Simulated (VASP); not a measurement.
# H19C2NO8 in VASP: notebook, part 2 of 2

VASP 6.6.1. The steps go on from the part before.

## (4) Single point, PBE+D3(BJ)

File INCAR:

```
SYSTEM = H19C2NO8
  PREC = Accurate
  ENCUT = 520
  EDIFF = 1E-6
  ISMEAR = -1
  SIGMA = 0.05
  LREAL = Auto
  LASPH = .True.
  NELM = 80
  ALGO = Fast
  ISIF = 2
  LWAVE = .False.
  LCHARG = .False.
  GGA = PE
  IVDW = 12
  NBANDS = 61
```

File KPOINTS:

```
Automatic mesh
0
Gamma
  1 1 1
  0 0 0
```

File POSCAR:

```
H19C2NO8
1.0
    6.8894190000      0.0000000000      0.0000000000
    0.0000000000      6.8894190000      0.0000000000
    0.0000000000      0.0000000000      6.8894190000
O H C N
8 19 2 1
Direct
    0.9092348716      0.1991604807      0.6625957864
    0.4000917929      1.0815716100      0.7082454994
    0.3259926563      0.4152599806      0.8706104245
    0.6576606823      0.7179415274      0.9287430479
    0.6207344915      0.8677654821      0.4021964697
    0.8546729412      0.3064699650      0.0577987781
    0.0365052554      0.8182112309      0.6902033394
    0.6099498376      0.3475039042      0.2893422508
    0.8200691524      0.2875423893      0.5886998599
    0.8519150889      0.2497452978      0.7802109293
    0.2766851602      1.0304061925      0.6494887305
    0.4571648204      0.9593842384      0.7616026838
    0.2849296871      0.4111667472      0.7328339298
    0.4124005232      0.3022606115      0.8769099397
    0.7410784567      0.6669067450      0.8259767623
    0.5612664871      0.6120399993      0.8961568457
    0.6381815361      0.9227918929      0.5293189455
    0.7249522783      0.7791513334      0.4074073590
    0.7590335266      0.3971887905      0.1009809390
    0.9587746078      0.3172401040      0.1525237469
   -0.0319910866      0.7298728674      0.5948977700
   -0.0542571152      0.9273931517      0.6908710299
    0.4848304335      0.3908021852      0.3105922285
    0.6199216509      0.2127175020      0.2641441898
    0.0622694018      0.8549196964      0.1265418753
    0.2305709669      0.9333297917      0.3006929902
    0.2980657730      0.8157727088      0.0523266185
    0.1935431711      0.8221447991      0.1827149720
    0.1672855142      0.6341318477      0.2891825856
    0.1253226143      0.4871528354      0.3608867453
```

Potentials or basis: VASP PAW PBE potentials, release 64 (O, H, C, N).

Started as:

```
$ cat potpaw_PBE.64/O/POTCAR potpaw_PBE.64/H/POTCAR potpaw_PBE.64/C/POTCAR potpaw_PBE.64/N/POTCAR > POTCAR
$ mpirun -np 1 vasp_gam > vasp.out
```

OUTCAR:

```text
SYSTEM = H19C2NO8
   PREC = Accurate
   ENCUT = 520
   EDIFF = 1E-6
   ISMEAR = -1
   LREAL = Auto
   LASPH = .True.
   NELM = 80
   ISIF = 2
   GGA = PE
   IVDW = 12
 IVDW          = 12

 ion  position               nearest neighbor table
   1  0.909  0.199  0.663-  10 0.97   9 1.00
   2  0.400  0.082  0.708-  12 1.00  11 1.01
   3  0.326  0.415  0.871-  14 0.98  13 0.99
   4  0.658  0.718  0.929-  15 0.98  16 1.01
   5  0.621  0.868  0.402-  18 0.94  17 0.96
   6  0.855  0.306  0.058-  19 0.96  20 0.97
   7  0.037  0.818  0.690-  22 0.98  21 1.01
   8  0.610  0.348  0.289-  23 0.92  24 0.95
   9  0.820  0.288  0.589-   1 1.00
  10  0.852  0.250  0.780-   1 0.97
  11  0.277  0.030  0.649-   2 1.01
  12  0.457  0.959  0.762-   2 1.00
  13  0.285  0.411  0.733-   3 0.99
  14  0.412  0.302  0.877-   3 0.98
[... 11 lines left out ...]
  26  0.231  0.933  0.301-  28 1.15
  27  0.298  0.816  0.052-  28 1.15
  28  0.194  0.822  0.183-  25 1.01  26 1.15  27 1.15  29 1.50
  29  0.167  0.634  0.289-  30 1.16  28 1.50
  30  0.125  0.487  0.361-  29 1.16

  LATTYP: Found a simple cubic cell.
 ALAT       =     6.8894190000

[... 219 lines left out ...]
 Fermi energy:        -2.0914104658

 k-point     1 :       0.0000    0.0000    0.0000
  band No.  band energies     occupation
      1     -22.8523      2.00000
      2     -22.7323      2.00000
      3     -22.3284      2.00000
      4     -22.2014      2.00000
      5     -22.0476      2.00000
      6     -22.0145      2.00000
[... 44 lines left out ...]
     51       5.4351      0.00000
     52       5.8465      0.00000
 [bands above 52 left out]

------------------------ aborting loop because EDIFF is reached ----------------------------------------

 Edisp (eV)   -1.05739

 E8    (eV) :    -0.2233

  FORCE on cell =-STRESS in cart. coord.  units (eV):
  Direction    XX          YY          ZZ          XY          YZ          ZX
  --------------------------------------------------------------------------------------
  -------------------------------------------------------------------------------------
  Total       5.24705    -1.09717    -0.41600    -4.03859     1.19803    -4.17664
  in kB      25.70857    -5.37574    -2.03826   -19.78757     5.86988   -20.46398
  external pressure =        6.10 kB  Pullay stress =        0.00 kB

 VOLUME and BASIS-vectors are now :
 -----------------------------------------------------------------------------
  energy-cutoff  :      520.00
  volume of cell :      327.00
      direct lattice vectors                 reciprocal lattice vectors
     6.889419000  0.000000000  0.000000000     0.145150121  0.000000000  0.000000000
     0.000000000  6.889419000  0.000000000     0.000000000  0.145150121  0.000000000
     0.000000000  0.000000000  6.889419000     0.000000000  0.000000000  0.145150121

 POSITION                                       TOTAL-FORCE (eV/Angst)
 -----------------------------------------------------------------------------------
      6.26410      1.37210      4.56490        -1.667585      1.262207     -1.094108
      2.75640      0.56198      4.87940        -0.292552     -1.942774     -0.311359
      2.24590      2.86090      5.99800         0.488100      0.688512     -0.475350
      4.53090      4.94620      6.39850        -0.983148     -1.606094     -1.315080
      4.27650      5.97840      2.77090        -0.700901      0.600064     -0.007289
      5.88820      2.11140      0.39820         1.469998     -0.951450     -1.534206
[... 22 lines left out ...]
      1.15250      4.36880      1.99230         0.267901      1.403996     -1.572722
      0.86340      3.35620      2.48630         0.151905     -0.306912      0.431065
 -----------------------------------------------------------------------------------
    total drift:                               -0.000220     -0.001277     -0.001530

  FREE ENERGIE OF THE ION-ELECTRON SYSTEM (eV)
  ---------------------------------------------------
  free  energy   TOTEN  =      -152.2044516907 eV

  energy  without entropy=     -152.2044516906  energy(sigma->0) =     -152.20445169
```

OSZICAR:

```text
N       E                     dE             d eps       ncg     rms          rms(c)
DAV:   1     0.583446782081E+03    0.58345E+03   -0.43896E+04   130   0.121E+03
DAV:   2    -0.108842625978E+03   -0.69229E+03   -0.65716E+03   151   0.288E+02
DAV:   3    -0.166972709100E+03   -0.58130E+02   -0.57742E+02   148   0.894E+01
DAV:   4    -0.167876380191E+03   -0.90367E+00   -0.90028E+00   156   0.125E+01
DAV:   5    -0.167891734605E+03   -0.15354E-01   -0.15342E-01   148   0.158E+00    0.243E+01
RMM:   6    -0.151893039039E+03    0.15999E+02   -0.43502E+01   133   0.221E+01    0.983E+00
RMM:   7    -0.151376980844E+03    0.51606E+00   -0.56484E+00   152   0.773E+00    0.625E+00
RMM:   8    -0.151151489627E+03    0.22549E+00   -0.75284E-01   157   0.337E+00    0.223E+00
RMM:   9    -0.151144466659E+03    0.70230E-02   -0.24916E-01   158   0.207E+00    0.593E-01
RMM:  10    -0.151144586819E+03   -0.12016E-03   -0.82176E-02   160   0.920E-01    0.303E-01
RMM:  11    -0.151146402126E+03   -0.18153E-02   -0.12186E-02   152   0.393E-01    0.798E-02
RMM:  12    -0.151146899594E+03   -0.49747E-03   -0.33529E-03   160   0.193E-01    0.675E-02
RMM:  13    -0.151147039766E+03   -0.14017E-03   -0.11300E-03   155   0.101E-01    0.155E-02
RMM:  14    -0.151147060169E+03   -0.20403E-04   -0.22961E-04   166   0.414E-02    0.155E-02
RMM:  15    -0.151147058266E+03    0.19030E-05   -0.35458E-05   161   0.209E-02    0.415E-03
RMM:  16    -0.151147059594E+03   -0.13276E-05   -0.84228E-06   151   0.952E-03    0.198E-03
RMM:  17    -0.151147059808E+03   -0.21396E-06   -0.13662E-06   122   0.387E-03
   1 F= -.15220445E+03 E0= -.15220445E+03  d E =-.935165E-10
```

stdout:

```text
POSCAR found type information on POSCAR O H C N
 POSCAR found :  4 types and      30 ions
 scaLAPACK will be used
 LDA part: xc-table for (Slater+PW92), standard interpolation
 POSCAR, INCAR and KPOINTS ok, starting setup
 FFT: planning ... GRIDC
 FFT: planning ... GRID_SOFT
 FFT: planning ... GRID
 WAVECAR not read
 entering main loop
```

Run time: 50 s. Hardware: 1 thread of Intel Xeon Platinum 8259CL at 2.50GHz (Skylake/Cascade Lake), shared host; peak memory 0.39 GiB.

What came out:

| Property | Result |
| --- | --- |
| Free energy | -152.2045 eV |
| Pressure | 0.6 GPa |
| Largest force | 4.223 eV/Å |
| Band gap on the k mesh | 3.96 eV, direct |
| Dispersion energy per atom | -0.035 eV |

Forces on the atoms (eV/Å):
```
O   -1.668  1.262 -1.094
O   -0.293 -1.943 -0.311
O    0.488  0.689 -0.475
O   -0.983 -1.606 -1.315
O   -0.701  0.600 -0.007
O    1.470 -0.951 -1.534
O   -1.109 -1.247 -1.227
O    1.931  1.112  0.744
H    0.970 -1.073 -1.010
H    0.727 -0.445  2.199
H    0.780  0.481  0.606
H   -0.231  0.787 -0.111
H   -0.008  0.023  0.806
H   -0.479 -0.088 -0.141
H    1.200  0.794  0.213
H   -0.623  0.779  1.085
H   -0.529  0.965  0.596
H    1.161 -1.406 -0.824
H   -0.654  0.614  0.535
H    0.189  0.134 -0.158
H    1.302  0.594  0.975
H    0.150  0.795  0.185
H   -2.810  0.364  0.519
H   -0.343 -1.327 -0.131
H   -3.342  0.897 -1.377
H    0.076 -0.717 -1.298
H   -0.634 -0.110  1.664
C    3.544 -1.074  2.030
C    0.268  1.404 -1.573
N    0.152 -0.307  0.431
```

Levels at points of the mesh, in eV from the valence-band top:
| k point | band 38 | band 39 | band 40 | band 41 | band 42 | band 43 |
| --- | --- | --- | --- | --- | --- | --- |
| (0.00, 0.00, 0.00) | -0.66 | -0.39 | 0.00 | 3.96 | 5.57 | 5.65 |

Caveat: the standard files for N, O and F lose accuracy on very short bonds.

## (5) Single point, PBE+D3(BJ)

File INCAR:

```
SYSTEM = H19C2NO8
ALGO     = Fast           ! electronic algorithm
EDIFF    = 1E-6           ! SCF threshold, eV
ENCUT    = 520            ! plane-wave cutoff, eV
GGA      = PE             ! functional
ISIF     = 2              ! what is computed and relaxed
ISMEAR   = -1             ! smearing method
IVDW     = 12             ! dispersion correction
LASPH    = .TRUE.         ! aspherical terms in the spheres
LCHARG   = .FALSE.        ! write CHGCAR
LREAL    = Auto         
LWAVE    = .FALSE.        ! write WAVECAR
NBANDS   = 61             ! bands
NELM     = 100            ! most SCF steps
PREC     = Accurate       ! precision mode
SIGMA    = 0.05           ! smearing width, eV
```

File KPOINTS:

```
k-points
0
G
  1 1 1
  0 0 0
```

File POSCAR:

```
H19C2NO8
1.0
    6.8894190000      0.0000000000      0.0000000000
    0.0000000000      6.8894190000      0.0000000000
    0.0000000000      0.0000000000      6.8894190000
O H C N
8 19 2 1
Direct
    0.9224725626      0.1404472569      0.5224968898
    0.3385916868      1.0236421968      0.8415368553
    0.3279666979      0.4371776488      0.8465735645
    0.6101530477      0.7666103629      0.9491801849
    0.5563749280      0.8671848816      0.3761275080
    0.9431419398      0.3233654391      0.0979037565
   -0.0015821363      0.8059750757      0.7644621411
    0.5749831735      0.2662343515      0.3309132454
    1.0106657760      0.2547674920      0.5361990612
    0.7911117033      0.2108160354      0.5208421784
    0.2463487850      0.9429387297      0.7761031808
    0.4591533771      0.9372633599      0.8587371446
    0.2500355981      0.5107977901      0.7661458825
    0.3146274018      0.2999962696      0.8420448807
    0.7268827749      0.7834768070      0.8722941659
    0.5503076529      0.6444375063      0.9039223772
    0.5602649512      1.0039017804      0.4103103614
    0.6112707037      0.8682444775      0.2393670642
    1.0495224634      0.2491211523      0.1442211600
    0.9645370676      0.3388819870     -0.0403517336
    0.0157197581      0.7263602344      0.6491548852
   -0.0377680614      0.9273060617      0.6993623120
    0.4416192425      0.3140903464      0.3572870223
    0.6474130837      0.3352967790      0.2313112325
   -0.0694688478      0.7524582262      0.1240452932
    0.0615146212      0.9226902878      0.2464358751
    0.2070566473      0.7748694048      0.0774085594
    0.0783375202      0.7826494513      0.1833681476
    0.1129558240      0.6419554392      0.3341646081
    0.1350476724      0.5109429402      0.4408644619
```

Potentials or basis: VASP PAW PBE potentials, release 64 (O, H, C, N).

Started as:

```
$ cat potpaw_PBE.64/O/POTCAR potpaw_PBE.64/H/POTCAR potpaw_PBE.64/C/POTCAR potpaw_PBE.64/N/POTCAR > POTCAR
$ mpirun -np 1 vasp_gam > vasp.out
```

OUTCAR:

```text
SYSTEM = H19C2NO8
   EDIFF = 1E-6
   ENCUT = 520
   GGA = PE
   ISIF = 2
   ISMEAR = -1
   IVDW = 12
   LASPH = .TRUE.
   LREAL = Auto
   NELM = 100
   PREC = Accurate
 IVDW          = 12

 ion  position               nearest neighbor table
   1  0.922  0.140  0.522-   9 1.00  10 1.03
   2  0.339  0.024  0.842-  11 0.96  12 1.03
   3  0.328  0.437  0.847-  13 0.92  14 0.95
   4  0.610  0.767  0.949-  15 0.97  16 0.99
   5  0.556  0.867  0.376-  17 0.97  18 1.02
   6  0.943  0.323  0.098-  19 0.95  20 0.97
   7  0.998  0.806  0.764-  21 0.97  22 0.98
   8  0.575  0.266  0.331-  24 0.97  23 0.99
   9  0.011  0.255  0.536-   1 1.00
  10  0.791  0.211  0.521-   1 1.03
  11  0.246  0.943  0.776-   2 0.96
  12  0.459  0.937  0.859-   2 1.03
  13  0.250  0.511  0.766-   3 0.92
  14  0.315  0.300  0.842-   3 0.95
[... 11 lines left out ...]
  26  0.062  0.923  0.246-  28 1.06
  27  0.207  0.775  0.077-  28 1.15
  28  0.078  0.783  0.183-  26 1.06  25 1.12  27 1.15  29 1.44
  29  0.113  0.642  0.334-  30 1.17  28 1.44
  30  0.135  0.511  0.441-  29 1.17

  LATTYP: Found a simple cubic cell.
 ALAT       =     6.8894190000

  Lattice vectors:

 A1 = (   6.8894190000,   0.0000000000,   0.0000000000)
 A2 = (   0.0000000000,   6.8894190000,   0.0000000000)
 A3 = (   0.0000000000,   0.0000000000,   6.8894190000)

Analysis of symmetry for initial positions (statically):
=====================================================================
 Subroutine PRICEL returns:
 Original cell was already a primitive cell.

 Routine SETGRP: Setting up the symmetry group for a
 simple cubic supercell.

 Subroutine GETGRP returns: Found  1 space group operations
 (whereof  1 operations were pure point group operations)
 out of a pool of 48 trial point group operations.

The static configuration has the point symmetry C_1 .

[... 167 lines left out ...]
  Thomas-Fermi vector in A             =   2.157653
   LORBIT       =      0    0 simple, 1 ext, 2 COOP (PROOUT), +10 PAW based schemes
   GGA     = PE    functional components
   LHFCALC =     F    Hartree Fock is set to
   AEXX    =    0.0000 exact exchange contribution
   IVDW    =    12    specifies the selected vdW correction
   LEPSILON=     F    determine dielectric tensor
   LRPA    =     F    only Hartree local field effects (RPA)
 non-spin polarized calculation
 RMM-DIIS sequential band-by-band and
  energy-cutoff  :      520.00
  volume of cell :      327.00
 maximum number of plane-waves:      4415
 NGX is ok and might be reduce to    50
   NGX = 25   NGY = 25   NGZ = 25

 number of electron      79.9999992 magnetization

 Free energy of the ion-electron system (eV)
  ---------------------------------------------------
  ext. energy  EPLUGINS =         0.00000000
  ---------------------------------------------------
  free energy    TOTEN  =      -152.57823626 eV

  energy without entropy =     -152.57823626  energy(sigma->0) =     -152.57823626

 E-fermi :  -1.8652     XC(G=0):  -6.6939

 val. band max:       -3.0674075003   @ k =   0.0000   0.0000   0.0000
 cond. band min:       0.9828843364   @ k =   0.0000   0.0000   0.0000
 fundamental gap:      4.0502918367
 Fermi energy:        -1.8652286211

 k-point     1 :       0.0000    0.0000    0.0000
  band No.  band energies     occupation
      1     -22.8140      2.00000
      2     -22.5322      2.00000
      3     -22.4245      2.00000
      4     -22.1615      2.00000
      5     -22.0921      2.00000
      6     -21.8024      2.00000
[... 44 lines left out ...]
     51       5.6860      0.00000
     52       6.0765      0.00000
 [bands above 52 left out]

------------------------ aborting loop because EDIFF is reached ----------------------------------------

 Edisp (eV)   -1.07364

 E8    (eV) :    -0.2287

  FORCE on cell =-STRESS in cart. coord.  units (eV):
  Direction    XX          YY          ZZ          XY          YZ          ZX
  --------------------------------------------------------------------------------------
  -------------------------------------------------------------------------------------
  Total      -4.42728     2.37675     0.08801     1.06201     0.26619     3.98116
  in kB     -21.69200    11.64521     0.43123     5.20347     1.30422    19.50621
  external pressure =       -3.21 kB  Pullay stress =        0.00 kB

 VOLUME and BASIS-vectors are now :
 -----------------------------------------------------------------------------
  energy-cutoff  :      520.00
  volume of cell :      327.00
      direct lattice vectors                 reciprocal lattice vectors
     6.889419000  0.000000000  0.000000000     0.145150121  0.000000000  0.000000000
     0.000000000  6.889419000  0.000000000     0.000000000  0.145150121  0.000000000
     0.000000000  0.000000000  6.889419000     0.000000000  0.000000000  0.145150121

 POSITION                                       TOTAL-FORCE (eV/Angst)
 -----------------------------------------------------------------------------------
      6.35530      0.96760      3.59970        -0.888896      1.607984      0.662498
      2.33270      0.16288      5.79770         1.697565      0.307686      0.393250
      2.25950      3.01190      5.83240         2.335924      0.802838      2.490949
      4.20360      5.28150      6.53930        -0.367446     -0.341711      0.065980
      3.83310      5.97440      2.59130         0.629153     -0.449216     -1.362430
      6.49770      2.22780      0.67450        -1.366786      0.619542     -0.568407
[... 22 lines left out ...]
      0.77820      4.42270      2.30220         0.049814     -0.897108      0.085161
      0.93040      3.52010      3.03730        -0.012859      0.787016     -0.028216
 -----------------------------------------------------------------------------------
    total drift:                               -0.005720     -0.002399     -0.008389

  FREE ENERGIE OF THE ION-ELECTRON SYSTEM (eV)
  ---------------------------------------------------
  free  energy   TOTEN  =      -153.6518722597 eV

  energy  without entropy=     -153.6518722596  energy(sigma->0) =     -153.65187226
```

stdout:

```text
POSCAR found type information on POSCAR O H C N
 POSCAR found :  4 types and      30 ions
 scaLAPACK will be used
 LDA part: xc-table for (Slater+PW92), standard interpolation
 POSCAR, INCAR and KPOINTS ok, starting setup
 FFT: planning ... GRIDC
 FFT: planning ... GRID_SOFT
 FFT: planning ... GRID
 WAVECAR not read
 entering main loop
```

It took 48 s on 1 thread of Intel Xeon Platinum 8259CL at 2.50GHz (Skylake/Cascade Lake), shared host; peak memory 0.39 GiB.

Results:

```
Free energy                : -153.6519 eV
Pressure                   : -0.3 GPa
Largest force              : 3.508 eV/Å
Band gap on the k mesh     : 4.05 eV, direct
Dispersion energy per atom : -0.036 eV
```

Forces in eV/Å, atoms in the order of the input:
```
O   -0.889  1.608  0.662
O    1.698  0.308  0.393
O    2.336  0.803  2.491
O   -0.367 -0.342  0.066
O    0.629 -0.449 -1.362
O   -1.367  0.620 -0.568
O   -0.230  0.010 -0.354
O   -0.715 -0.174  0.924
H   -0.218 -0.647 -0.243
H    1.247 -1.093 -0.381
H   -0.716 -0.569 -0.313
H   -1.165  0.772  0.117
H   -1.656  0.728 -1.930
H   -0.250 -1.597 -0.582
H    0.674 -0.138 -0.361
H   -0.011  0.059  0.153
H    0.020  0.194 -0.178
H   -0.826 -0.124  1.491
H    0.896 -0.582  0.354
H    0.135 -0.028  0.006
H    0.016 -0.614 -0.103
H   -0.258  0.777 -0.131
H    1.135  0.294 -0.604
H   -0.310  0.209 -0.093
H    0.833 -0.228 -0.245
H    0.326  1.156  0.495
H   -1.492  0.254  0.783
C    0.488 -1.096 -0.543
C    0.050 -0.897  0.085
N   -0.013  0.787 -0.028
```

Caveat: the standard files for N, O and F lose accuracy on very short bonds.
